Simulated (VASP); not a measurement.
Data:

```
SnO2
1.0
    4.77018     0.00000     0.00000
    0.00000     4.77018     0.00000
    0.00000     0.00000     3.21980
Sn O
2 4
Direct
  0.00000   0.00000   0.00000
  0.50000   0.50000   0.50000
  0.30638   0.30638   0.00000
  0.80638   0.19362   0.50000
  0.19362   0.80638   0.50000
  0.69362   0.69362   0.00000
```

Level of theory: PBEsol GGA, VASP's PBE PAW potentials (set 64) (plane waves; VASP). Run with 600 eV cut-off, 8×8×10 Γ-centred mesh, Gaussian smearing of 0.050 eV, potentials Sn_d O.

Unless said otherwise, spin-orbit coupling is left out, though it shifts the bands of the heavy elements here.

Each row applies one change to this cell, which was relaxed at other settings and keeps the small stress of the first row; at a fixed cut-off the stress holds a Pulay part, so it need not integrate to ΔE exactly. Stress is in GPa, positive when the cell is compressed; gaps are those on the k-mesh, and 0.00 means metallic.

```tsv
change	ΔE (meV/atom)	σxx	σyy	σzz	largest shear component, with its sign (GPa)	largest force (eV/Å)	gap (eV)
none	0.0	-0.04	-0.04	-0.35	0.00	0.014	0.88
shear strain γ_yz = +0.5 % with the ions relaxed	0.1	-0.05	-0.05	-0.39	-0.45	0.000	0.87
shear strain γ_yz = -0.5 % with the ions relaxed	0.1	-0.05	-0.05	-0.39	0.45	0.000	0.87
shear strain γ_yz = +1.0 % with the ions relaxed	0.3	-0.04	-0.04	-0.39	-0.89	0.001	0.87
shear strain γ_yz = -1.0 % with the ions relaxed	0.3	-0.04	-0.04	-0.39	0.89	0.001	0.87
shear strain γ_yz = +1.5 % with the ions relaxed	0.8	-0.03	-0.02	-0.38	-1.34	0.002	0.87
shear strain γ_yz = -1.5 % with the ions relaxed	0.8	-0.03	-0.02	-0.38	1.34	0.002	0.87
shear strain γ_yz = +2.0 % with the ions relaxed	1.4	-0.01	0.00	-0.38	-1.79	0.003	0.87
shear strain γ_yz = -2.0 % with the ions relaxed	1.4	-0.01	0.00	-0.38	1.79	0.003	0.87
shear strain γ_yz = +2.5 % with the ions relaxed	2.1	0.01	0.02	-0.37	-2.24	0.004	0.87
shear strain γ_yz = -2.5 % with the ions relaxed	2.1	0.01	0.02	-0.37	2.24	0.004	0.87
shear strain γ_yz = -3.0 % with the ions relaxed	___	___	___	___	___	___	___
```

Problem. What belongs in the gaps?

Solution. 
- shear strain γ_yz = -3.0 % with the ions relaxed, ΔE (meV/atom): 3.1
- shear strain γ_yz = -3.0 % with the ions relaxed, σxx: 0.03
- shear strain γ_yz = -3.0 % with the ions relaxed, σyy: 0.05
- shear strain γ_yz = -3.0 % with the ions relaxed, σzz: -0.37
- shear strain γ_yz = -3.0 % with the ions relaxed, largest shear component, with its sign (GPa): 2.68
- shear strain γ_yz = -3.0 % with the ions relaxed, largest force (eV/Å): 0.005
- shear strain γ_yz = -3.0 % with the ions relaxed, gap (eV): 0.87

Failed runs are left out, and for metals the shear rows, which the mesh's noise covers.

The compound is SnO2 in the rutile structure.
